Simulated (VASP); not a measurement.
```yaml
crystal:
  lattice:
    - [2.72747, 0.00000, 0.00000]
    - [0.00000, 2.79409, 0.00000]
    - [0.00000, 0.00000, 3.67695]
  atoms:
    - { symbol: Fe, position: [0.00000, 0.00000, 0.00000], spin: 3.0 }
    - { symbol: Pt, position: [0.52826, 0.50000, 0.50000] }
```

The base run (VASP): PBE GGA, plane waves, VASP's PBE PAW potentials (set 64). Numerical set-up: 400 eV cut-off, 12×12×9 Γ-centred mesh, first-order Methfessel-Paxton smearing of 0.10 eV, potentials Fe Pt.

The base run took about 70 core-seconds. Costs are core time on shared hosts, one run each; read them as rough ratios.

Pressures at a finite cut-off, here 400 eV, hold a Pulay part, which wasn't tested here.

```csv
setting,cost over the base run,electronic steps,pressure (GPa)
base run,reference,15,0.20
"LDAU = .TRUE., LDAUJ = 0 0, LDAUL = 2 -1, LDAUTYPE = 2, LDAUU = 1.0 0",within a factor of 2,16,2.40
"LDAU = .TRUE., LDAUJ = 0 0, LDAUL = 2 -1, LDAUTYPE = 2, LDAUU = 2.0 0",within a factor of 2,17,4.36
"LDAU = .TRUE., LDAUJ = 0 0, LDAUL = 2 -1, LDAUTYPE = 2, LDAUU = 3.0 0",within a factor of 2,22,6.35
"LDAU = .TRUE., LDAUJ = 0 0, LDAUL = 2 -1, LDAUTYPE = 2, LDAUU = 8.0 0",about 2 times,32,10.88
"LDAU = .TRUE., LDAUJ = 0 0, LDAUL = 2 -1, LDAUTYPE = 2, LDAUU = 4.0 0",about 3 times,49,11.37
"LDAU = .TRUE., LDAUJ = 0 0, LDAUL = 2 -1, LDAUTYPE = 2, LDAUU = 5.0 0, LMAXMIX = 2",about 4 times,59,15.07
"LDAU = .TRUE., LDAUJ = 0 0, LDAUL = 2 -1, LDAUTYPE = 2, LDAUU = 6.0 0",about 4 times,65,9.93
```

The pressure rises evenly up to U = 3 eV, then jumps, and it is lower at 6 eV than at 5 eV. The runs from 4 eV up may have converged on different electronic states, which wasn't checked, so their pressures and step counts don't show a plain trend with U.

Left out are runs that failed, have no time on record or changed the cell.

The compound is FePt in the L1_0 structure. The cell was not relaxed at this level, it is distorted from the ideal structure.
